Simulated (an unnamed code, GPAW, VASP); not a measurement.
## One structure in several programs: AlRu (Pm, 2 atoms in the cell)

Self-consistent single point, at a second geometry (atoms moved at random). First geometry:

```xyz
2
Lattice="2.9825 0.0000 0.0000 0.0000 2.9825 0.0000 0.0000 0.0000 2.9825" Properties=species:S:1:pos:R:3 pbc="T T T"
Al     0.0000     0.0000     0.0000
Ru     1.4912     1.4912     1.4912
```

Second geometry:
```
AlRu
1.0
    2.98250     0.00000     0.00000
    0.00000     2.98250     0.00000
    0.00000     0.00000     2.98250
Al Ru
1 1
Direct
  0.99269   0.99701   0.00006
  0.50731   0.50299   0.49994
```

Shared settings, as the unnamed code writes them: kpoints.mp_grid.grid = 11 11 11; scf.occupations.method = gaussian; scf.occupations.width = 0.05 eV. Potentials and cutoffs stand in the table.

```
code                                           model  ΔF from the first geometry (meV/atom)  pressure (GPa)  largest force (eV/Å)  cutoff
------  --------------------------------------------  -------------------------------------  --------------  --------------------  ------
unnamed                       PBE, default PAW files                                    4.5            4.70                 0.383  420 eV
VASP         PBE, VASP's PBE PAW potentials (set 64)                                    4.5            4.37                 0.386  300 eV
GPAW    PBE, GPAW PAW datasets PBE (gpaw-data 1.0.1)                                    4.6            5.45                 0.391  600 eV
```

On the unnamed code's run: spin polarisation is off.

The spread over the programs that give each value: ΔF from the first geometry within 0.1 meV/atom; pressure within 1.08 GPa; largest force within 0.008 eV/Å.

The unnamed code's pressure is given at a fixed set of plane waves, as the other plane-wave codes print theirs; with its correction for the finite basis it is 4.77 GPa.

VASP's run is marked for a possible Pulay error in its stress at this cutoff; no cutoff test was made.

The starting cell comes from a database of computed structures (which also holds hypothetical and non-ambient phases and stackings), without a prior relaxation at this level. For this run, on top of that: atoms moved at random.

Left out of this page: Quantum ESPRESSO, ABINIT, CP2K and SIESTA (not drawn, or without a comparable value).

Keys are those of the unnamed code.
